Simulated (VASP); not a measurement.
# SmO (P-6m2) in VASP: a series of runs

Runs on SmO. Level: LDA+U. Tasks: single point.

Everything below comes from runs of VASP 6.6.1. Logs are shortened: lines on timing, memory, paths and dates and some standing lists are left out, and cuts for length are marked.

## (1) The cell of the first run

Symmetry: P-6m2, No. 187, hexagonal system. The conventional cell has a = 3.422 Å, b = 3.422 Å, c = 3.340 Å, α = 90.00°, β = 90.00°, γ = 120.00°. Sm (site symmetry -6m2) has 6 O at 2.59 Å and 8 Sm at 3.34 to 3.42 Å within 3.5 Å. Within 3.5 Å of O (site symmetry -6m2) lie 6 Sm at 2.59 Å and 8 O at 3.34 to 3.42 Å.

## (2) Single point, LDA+U, collinear spin, ferromagnetic start

File INCAR:

```
SYSTEM = SmO
PREC = Accurate
ENCUT = 600
EDIFF = 1E-6
ISMEAR = 0
SIGMA = 0.05
LREAL = .False.
LASPH = .True.
NELM = 200
ALGO = Normal
ISIF = 2
LWAVE = .False.
LCHARG = .False.
ISPIN = 2
MAGMOM = 6 0
LORBIT = 11
LMAXMIX = 6
LDAU = .True.
LDAUTYPE = 2
LDAUL = 3 -1
LDAUU = 1 0
LDAUJ = 0 0
LDAUPRINT = 1
GGA = CA
NBANDS = 22
GGA_COMPAT = .False.
```

File KPOINTS:

```
Automatic mesh
0
Gamma
  6 6 6
  0 0 0
```

File POSCAR:

```
SmO
1.0
    3.4222326400      0.0000000000      0.0000000000
   -1.7111163200      2.9637404100      0.0000000000
    0.0000000000      0.0000000000      3.3399295100
Sm O
1 1
Direct
    0.0000000000      0.0000000000      0.0000000000
    0.6666666667      0.3333333333      0.5000000000
```

Potentials or basis: VASP PAW PBE potentials, release 64 (Sm, O).

Started as:

```sh
$ cat potpaw_PBE.64/Sm/POTCAR potpaw_PBE.64/O/POTCAR > POTCAR
$ mpirun -np 1 vasp_std > vasp.out
```

OUTCAR:

```text
SYSTEM = SmO
   PREC = Accurate
   ENCUT = 600
   EDIFF = 1E-6
   ISMEAR = 0
   LREAL = .False.
   LASPH = .True.
   NELM = 200
   ISIF = 2
   ISPIN = 2
   LORBIT = 11
   GGA = CA

 ion  position               nearest neighbor table
   1  0.000  0.000  0.000-   2 2.59   2 2.59   2 2.59   2 2.59   2 2.59   2 2.59
   2  0.667  0.333  0.500-   1 2.59   1 2.59   1 2.59   1 2.59   1 2.59   1 2.59

  LATTYP: Found a hexagonal cell.
 ALAT       =     3.4222326400
 C/A-ratio  =     0.9759504573

  Lattice vectors:

 A1 = (   3.4222326400,   0.0000000000,   0.0000000000)
 A2 = (  -1.7111163200,   2.9637404100,   0.0000000000)
 A3 = (   0.0000000000,   0.0000000000,   3.3399295100)

Analysis of symmetry for initial positions (statically):
=====================================================================
 Subroutine PRICEL returns:
 Original cell was already a primitive cell.

 Routine SETGRP: Setting up the symmetry group for a
 hexagonal supercell.

 Subroutine GETGRP returns: Found 12 space group operations
 (whereof 12 operations were pure point group operations)
 out of a pool of 24 trial point group operations.

The static configuration has the point symmetry D_3h.

Analysis of symmetry for dynamics (positions and initial velocities):
=====================================================================
 Subroutine PRICEL returns:
 Original cell was already a primitive cell.

 Routine SETGRP: Setting up the symmetry group for a
 hexagonal supercell.

 Subroutine GETGRP returns: Found 12 space group operations
 (whereof 12 operations were pure point group operations)
 out of a pool of 24 trial point group operations.

The dynamic configuration has the point symmetry D_3h.

Analysis of structural, dynamic, and magnetic symmetry:
=====================================================================
 Subroutine PRICEL returns:
 Original cell was already a primitive cell.

 Routine SETGRP: Setting up the symmetry group for a
 hexagonal supercell.

 Subroutine GETGRP returns: Found 12 space group operations
 (whereof 12 operations were pure point group operations)
 out of a pool of 24 trial point group operations.

The overall configuration has the point symmetry D_3h.

 Subroutine INISYM returns: Found 12 space group operations
 (whereof 12 operations are pure point group operations),
 and found     1 'primitive' translations

----------------------------------------------------------------------------------------

                                     Primitive cell

  volume of cell :      33.8756

  direct lattice vectors                    reciprocal lattice vectors
     3.422232640  0.000000000  0.000000000     0.292206903  0.168705734  0.000000000
    -1.711116320  2.963740410  0.000000000     0.000000000  0.337411467  0.000000000
[... 117 lines left out ...]
   IVDW    =     0    specifies the selected vdW correction
   LEPSILON=     F    determine dielectric tensor
   LRPA    =     F    only Hartree local field effects (RPA)
 spin polarized calculation
 Gauss-broadening in eV      SIGMA  =   0.05
  energy-cutoff  :      600.00
  volume of cell :       33.88
 maximum number of plane-waves:      1152
 NGX is ok and might be reduce to    28
   NGX = 13   NGY = 13   NGZ = 13

atom =   1  type =  1  l = 3

 onsite density matrix

spin component  1

  0.8959 -0.0000  0.0000  0.0000 -0.0000 -0.0000 -0.0000
 -0.0000  0.4809 -0.0000  0.0000 -0.0000  0.0000 -0.0000
  0.0000 -0.0000  0.9399 -0.0000 -0.0000  0.0000 -0.0000
  0.0000  0.0000 -0.0000  0.8733 -0.0000  0.0000 -0.0000
 -0.0000 -0.0000 -0.0000 -0.0000  0.9399 -0.0000  0.0000
 -0.0000  0.0000  0.0000  0.0000 -0.0000  0.4809 -0.0000
 -0.0000 -0.0000 -0.0000 -0.0000  0.0000 -0.0000  0.9476

spin component  2

  0.0025 -0.0000  0.0000  0.0000  0.0000 -0.0000  0.0000
 -0.0000  0.0065 -0.0000 -0.0000 -0.0000  0.0000  0.0000
  0.0000 -0.0000  0.0043  0.0000  0.0000  0.0000 -0.0000
  0.0000 -0.0000  0.0000  0.0025 -0.0000  0.0000 -0.0000
  0.0000 -0.0000  0.0000 -0.0000  0.0043 -0.0000  0.0000
 -0.0000  0.0000  0.0000  0.0000 -0.0000  0.0065 -0.0000
  0.0000  0.0000 -0.0000 -0.0000  0.0000 -0.0000  0.0019

 occupancies and eigenvectors

  o =  0.0019  v =  0.0000  0.0000  0.0000  0.0000  0.0000  0.0000  0.0000  0.0000  0.0000 -0.0000  0.0000  0.0000  0.0000 -1.0000      0.0000  0.0000  0.0000  0.0000  0.0000  0.0000  0.0000  0.0000  0.0000  0.0000  0.0000  0.0000  0.0000  0.0000
  o =  0.0025  v =  0.0000  0.0000  0.0000  0.0000  0.0000  0.0000  0.0000  1.0000  0.0000 -0.0000  0.0000 -0.0000  0.0000  0.0000      0.0000  0.0000  0.0000  0.0000  0.0000  0.0000  0.0000  0.0000  0.0000  0.0000  0.0000  0.0000  0.0000  0.0000
  o =  0.0025  v =  0.0000  0.0000  0.0000  0.0000  0.0000  0.0000  0.0000  0.0000 -0.0000  0.0000 -1.0000  0.0000  0.0000 -0.0000      0.0000  0.0000  0.0000  0.0000  0.0000  0.0000  0.0000  0.0000  0.0000  0.0000  0.0000  0.0000  0.0000  0.0000
  o =  0.0043  v =  0.0000  0.0000  0.0000  0.0000  0.0000  0.0000  0.0000 -0.0000 -0.0000  0.0000 -0.0000 -1.0000 -0.0000 -0.0000      0.0000  0.0000  0.0000  0.0000  0.0000  0.0000  0.0000  0.0000  0.0000  0.0000  0.0000  0.0000  0.0000  0.0000
  o =  0.0043  v =  0.0000  0.0000  0.0000  0.0000  0.0000  0.0000  0.0000  0.0000 -0.0000  1.0000  0.0000  0.0000 -0.0000  0.0000      0.0000  0.0000  0.0000  0.0000  0.0000  0.0000  0.0000  0.0000  0.0000  0.0000  0.0000  0.0000  0.0000  0.0000
  o =  0.0065  v =  0.0000  0.0000  0.0000  0.0000  0.0000  0.0000  0.0000  0.0000 -0.0050 -0.0000 -0.0000  0.0000 -1.0000  0.0000      0.0000  0.0000  0.0000  0.0000  0.0000  0.0000  0.0000  0.0000  0.0000  0.0000  0.0000  0.0000  0.0000  0.0000
  o =  0.0065  v =  0.0000  0.0000  0.0000  0.0000  0.0000  0.0000  0.0000 -0.0000  1.0000  0.0000 -0.0000 -0.0000 -0.0050 -0.0000      0.0000  0.0000  0.0000  0.0000  0.0000  0.0000  0.0000  0.0000  0.0000  0.0000  0.0000  0.0000  0.0000  0.0000
  o =  0.4809  v = -0.0000  0.7218 -0.0000  0.0000  0.0000 -0.6921  0.0000  0.0000  0.0000  0.0000  0.0000  0.0000  0.0000  0.0000      0.0000  0.0000  0.0000  0.0000  0.0000  0.0000  0.0000  0.0000  0.0000  0.0000  0.0000  0.0000  0.0000  0.0000
  o =  0.4809  v =  0.0000  0.6921 -0.0000 -0.0000  0.0000  0.7218 -0.0000  0.0000  0.0000  0.0000  0.0000  0.0000  0.0000  0.0000      0.0000  0.0000  0.0000  0.0000  0.0000  0.0000  0.0000  0.0000  0.0000  0.0000  0.0000  0.0000  0.0000  0.0000
  o =  0.8733  v =  0.0000 -0.0000 -0.0000  1.0000  0.0000  0.0000 -0.0000  0.0000  0.0000  0.0000  0.0000  0.0000  0.0000  0.0000      0.0000  0.0000  0.0000  0.0000  0.0000  0.0000  0.0000  0.0000  0.0000  0.0000  0.0000  0.0000  0.0000  0.0000
  o =  0.8959  v =  1.0000 -0.0000 -0.0000 -0.0000  0.0000 -0.0000  0.0000  0.0000  0.0000  0.0000  0.0000  0.0000  0.0000  0.0000      0.0000  0.0000  0.0000  0.0000  0.0000  0.0000  0.0000  0.0000  0.0000  0.0000  0.0000  0.0000  0.0000  0.0000
  o =  0.9399  v =  0.0000  0.0000 -0.0000  0.0000 -1.0000 -0.0000  0.0000  0.0000  0.0000  0.0000  0.0000  0.0000  0.0000  0.0000      0.0000  0.0000  0.0000  0.0000  0.0000  0.0000  0.0000  0.0000  0.0000  0.0000  0.0000  0.0000  0.0000  0.0000
  o =  0.9399  v =  0.0000  0.0000  1.0000  0.0000 -0.0000  0.0000 -0.0000  0.0000  0.0000  0.0000  0.0000  0.0000  0.0000  0.0000      0.0000  0.0000  0.0000  0.0000  0.0000  0.0000  0.0000  0.0000  0.0000  0.0000  0.0000  0.0000  0.0000  0.0000
  o =  0.9476  v = -0.0000  0.0000  0.0000  0.0000  0.0000  0.0000  1.0000  0.0000  0.0000  0.0000  0.0000  0.0000  0.0000  0.0000      0.0000  0.0000  0.0000  0.0000  0.0000  0.0000  0.0000  0.0000  0.0000  0.0000  0.0000  0.0000  0.0000  0.0000

 number of electron      22.0000001 magnetization       5.9905345

 Free energy of the ion-electron system (eV)
  ---------------------------------------------------
  ext. energy  EPLUGINS =         0.00000000
  ---------------------------------------------------
  free energy    TOTEN  =       -20.07372815 eV

  energy without entropy =      -20.06146685  energy(sigma->0) =      -20.06759750

 E-fermi :   4.4230     XC(G=0): -11.3952

 val. band max:        4.4194044152   @ k =   0.1667   0.1667   0.1667
 cond. band min:       4.4234076182   @ k =   0.3333   0.0000   0.0000
 fundamental gap:      0.0040032030
 Fermi energy:         4.4229878201

 spin component 1

 k-point     1 :       0.0000    0.0000    0.0000
  band No.  band energies     occupation
      1     -35.4307      1.00000
      2     -14.6786      1.00000
      3     -14.6500      1.00000
      4     -14.6500      1.00000
      5     -13.8037      1.00000
      6       0.5315      1.00000
[... 1193 lines left out ...]
     21      15.1997      0.00000
     22      15.9958      0.00000

 [... further k-points ...]

------------------------ aborting loop because EDIFF is reached ----------------------------------------

  FORCE on cell =-STRESS in cart. coord.  units (eV):
  Direction    XX          YY          ZZ          XY          YZ          ZX
  --------------------------------------------------------------------------------------
  -------------------------------------------------------------------------------------
  Total       -1.6316441     -1.6316441     -4.6130642      0.0000000     -0.0000000      0.0000000
  in kB      -77.1700950    -77.1700953   -218.1790722      0.0000000     -0.0000000      0.0000000
  external PRESSURE =    -124.1730875 kB  Pullay stress =       0.0000000 kB

 VOLUME and BASIS-vectors are now :
 -----------------------------------------------------------------------------
  energy-cutoff  :      600.00
  volume of cell :       33.88
      direct lattice vectors                 reciprocal lattice vectors
     3.422232640  0.000000000  0.000000000     0.292206903  0.168705734  0.000000000
    -1.711116320  2.963740410  0.000000000     0.000000000  0.337411467  0.000000000
     0.000000000  0.000000000  3.339929510     0.000000000  0.000000000  0.299407517

 POSITION                                       TOTAL-FORCE (eV/Angst)
 -----------------------------------------------------------------------------------
      0.00000      0.00000      0.00000        -0.000000      0.000000      0.000000
      1.71112      0.98791      1.66996         0.000000     -0.000000      0.000000
 -----------------------------------------------------------------------------------
    total drift:                               -0.000000      0.000000      0.000000

  FREE ENERGIE OF THE ION-ELECTRON SYSTEM (eV)
  ---------------------------------------------------
  free  energy   TOTEN  =       -20.0737281468 eV

  energy  without entropy=      -20.0614668490  energy(sigma->0) =      -20.06759750

 total charge

# of ion       s       p       d       f       tot
--------------------------------------------------
    1        2.020   5.621   0.426   5.578  13.645
    2        1.538   3.365   0.000   0.000   4.903
--------------------------------------------------
tot          3.558   8.986   0.426   5.578  18.547

 magnetization (x)

# of ion       s       p       d       f       tot
--------------------------------------------------
    1       -0.003  -0.058   0.156   5.523   5.619
    2       -0.003  -0.066   0.000   0.000  -0.069
--------------------------------------------------
tot         -0.005  -0.125   0.156   5.523   5.549
```

It took 64 s on 1 thread of Intel Xeon 8481C, shared host; peak memory 0.19 GiB.

Results:

| Item | Value |
| --- | --- |
| Free energy | -20.0737 eV |
| Pressure | -12.4 GPa |
| Band gap on the k mesh | zero (filled and empty bands overlap) |
| Net moment | 5.99 μB per cell |
| Site moments | Sm +5.62; O -0.07 μB |
| Valence electrons inside the program's atomic spheres | Sm 13.64; O 4.90 |

Eigenvalues of the final occupation matrices:
| site | spin | trace | eigenvalues |
| --- | --- | --- | --- |
| site 1 f | 1 | 5.56 | 0.48 0.48 0.87 0.90 0.94 0.94 0.95 |
| site 1 f | 2 | 0.03 | 0.00 0.00 0.00 0.00 0.00 0.01 0.01 |

Caveat: the magnetic or orbital state may not be the lowest; the stress differs along the axes, from -22 to -8 GPa; the PAW data sets were made with another functional, which shifts forces and pressure a little; spin-orbit coupling is left out, which moves the levels of the heavy elements. The state reached can hang on the start; a lower one may exist.

## (3) Single point, LDA+U, collinear spin, ferromagnetic start

File INCAR:

```
PREC     = Accurate       # precision mode
ENCUT    = 600            # plane-wave cutoff, eV
EDIFF    = 1E-6           # SCF threshold, eV
ISMEAR   = 0              # smearing method
SIGMA    = 0.05           # smearing width, eV
LREAL    = False          # projectors in reciprocal space
LASPH    = True           # aspherical terms in the spheres
NELM     = 200            # most SCF steps
ALGO     = Normal         # electronic algorithm
ISIF     = 2              # what is computed and relaxed
LWAVE    = False          # write WAVECAR
LCHARG   = False          # write CHGCAR
ISPIN    = 2              # spin polarisation
MAGMOM   = 3 0            # initial moments
LORBIT   = 11             # projections on sites
NUPDOWN  = 3.0            # fixed moment
LMAXMIX  = 6              # l up to which the mixer works
LDAU     = True           # DFT+U
LDAUTYPE = 2            
LDAUL    = 3 -1           # shell
LDAUU    = 1 0            # U, eV
LDAUJ    = 0 0          
LDAUPRINT= 1            
GGA      = CA             # functional
NBANDS   = 22             # bands
GGA_COMPAT= False
```

File KPOINTS:

```
Automatic mesh
0
Gamma
  6 6 6
```

POSCAR is that of step 2.

Potentials or basis: VASP PAW PBE potentials, release 64 (Sm, O).

Started as:

```sh
$ cat potpaw_PBE.64/Sm/POTCAR potpaw_PBE.64/O/POTCAR > POTCAR
$ mpirun -np 1 vasp_std > vasp.out
```

OUTCAR:

```text
PREC = Accurate
   ENCUT = 600
   EDIFF = 1E-6
   ISMEAR = 0
   LREAL = False
   LASPH = True
   NELM = 200
   ISIF = 2
   ISPIN = 2
   LORBIT = 11
   NUPDOWN = 3.0
   GGA = CA

 ion  position               nearest neighbor table
   1  0.000  0.000  0.000-   2 2.59   2 2.59   2 2.59   2 2.59   2 2.59   2 2.59
   2  0.667  0.333  0.500-   1 2.59   1 2.59   1 2.59   1 2.59   1 2.59   1 2.59

  LATTYP: Found a hexagonal cell.
 ALAT       =     3.4222326400
 C/A-ratio  =     0.9759504573

  Lattice vectors:

 A1 = (   3.4222326400,   0.0000000000,   0.0000000000)
 A2 = (  -1.7111163200,   2.9637404100,   0.0000000000)
 A3 = (   0.0000000000,   0.0000000000,   3.3399295100)

Analysis of symmetry for initial positions (statically):
=====================================================================
 Subroutine PRICEL returns:
 Original cell was already a primitive cell.

 Routine SETGRP: Setting up the symmetry group for a
 hexagonal supercell.

[... 242 lines left out ...]
      6       0.5061      1.00000
[... 1193 lines left out ...]
     21      14.5788      0.00000
     22      15.1780      0.00000

 [... further k-points ...]

------------------------ aborting loop because EDIFF is reached ----------------------------------------

  FORCE on cell =-STRESS in cart. coord.  units (eV):
  Direction    XX          YY          ZZ          XY          YZ          ZX
  --------------------------------------------------------------------------------------
  -------------------------------------------------------------------------------------
  Total       -2.5612672     -2.5612673     -4.6464235      0.0000000      0.0000000      0.0000000
  in kB     -121.1374662   -121.1374667   -219.7568298      0.0000000      0.0000000      0.0000000
  external PRESSURE =    -154.0105876 kB  Pullay stress =       0.0000000 kB

 VOLUME and BASIS-vectors are now :
 -----------------------------------------------------------------------------
  energy-cutoff  :      600.00
  volume of cell :       33.88
      direct lattice vectors                 reciprocal lattice vectors
     3.422232640  0.000000000  0.000000000     0.292206903  0.168705734  0.000000000
    -1.711116320  2.963740410  0.000000000     0.000000000  0.337411467  0.000000000
     0.000000000  0.000000000  3.339929510     0.000000000  0.000000000  0.299407517

 POSITION                                       TOTAL-FORCE (eV/Angst)
 -----------------------------------------------------------------------------------
      0.00000      0.00000      0.00000         0.000000      0.000000      0.000000
      1.71112      0.98791      1.66996        -0.000000      0.000000      0.000000
 -----------------------------------------------------------------------------------
    total drift:                               -0.000000      0.000000      0.000000

  FREE ENERGIE OF THE ION-ELECTRON SYSTEM (eV)
  ---------------------------------------------------
  free  energy   TOTEN  =       -17.2735673544 eV

  energy  without entropy=      -17.2583724051  energy(sigma->0) =      -17.26596988

 total charge

# of ion       s       p       d       f       tot
--------------------------------------------------
    1        2.016   5.580   0.542   5.318  13.455
    2        1.539   3.354   0.000   0.000   4.893
--------------------------------------------------
tot          3.554   8.935   0.542   5.318  18.348

 magnetization (x)

# of ion       s       p       d       f       tot
--------------------------------------------------
    1       -0.017  -0.053  -0.182   3.509   3.257
    2       -0.004  -0.045   0.000   0.000  -0.049
--------------------------------------------------
tot         -0.021  -0.098  -0.182   3.509   3.208
```

OSZICAR:

```text
N       E                     dE             d eps       ncg     rms          rms(c)
DAV:   1     0.150421857452E+03    0.15042E+03   -0.88820E+03  3366   0.486E+03
DAV:   2     0.237514615956E+01   -0.14805E+03   -0.12830E+03  3376   0.395E+02
DAV:   3    -0.162785468268E+02   -0.18654E+02   -0.17948E+02  3612   0.119E+02
[... 30 lines left out ...]
DAV:  34    -0.172735627130E+02    0.31115E-04   -0.94327E-05  4376   0.186E-01    0.114E-01
DAV:  35    -0.172735720976E+02   -0.93846E-05   -0.79435E-05  4286   0.146E-01    0.142E-01
DAV:  36    -0.172735631270E+02    0.89706E-05   -0.16313E-05  4076   0.948E-02    0.106E-01
DAV:  37    -0.172735680456E+02   -0.49186E-05   -0.24246E-05  3610   0.815E-02    0.166E-01
DAV:  38    -0.172735673544E+02    0.69120E-06   -0.65662E-06  2926   0.469E-02
   1 F= -.17273567E+02 E0= -.17265970E+02  d E =-.151949E-01  mag=     3.0000
```

Run time: 4.8 min. Hardware: 1 thread of Intel Xeon 8481C, shared host; peak memory 0.19 GiB.

What came out:

```
Free energy                                           : -17.2736 eV
Pressure                                              : -15.4 GPa
Net moment                                            : 3.00 μB per cell
Site moments                                          : Sm +3.26; O -0.05 μB
Valence electrons inside the program's atomic spheres : Sm 13.46; O 4.89
```

Eigenvalues of the final occupation matrices:
```
    site  spin  trace                         eigenvalues
site 1 f     1   4.42  0.02 0.02 0.53 0.94 0.96 0.98 0.98
site 1 f     2   0.91  0.01 0.02 0.02 0.04 0.04 0.39 0.39
```

Caveat: the magnetic or orbital state may not be the lowest; the stress differs along the axes, from -22 to -12 GPa; the PAW data sets were made with another functional, which shifts forces and pressure a little; spin-orbit coupling is left out, which moves the levels of the heavy elements; the total moment is fixed, so each spin has its own Fermi level and the state may be an excited one. The state reached can hang on the start; a lower one may exist.
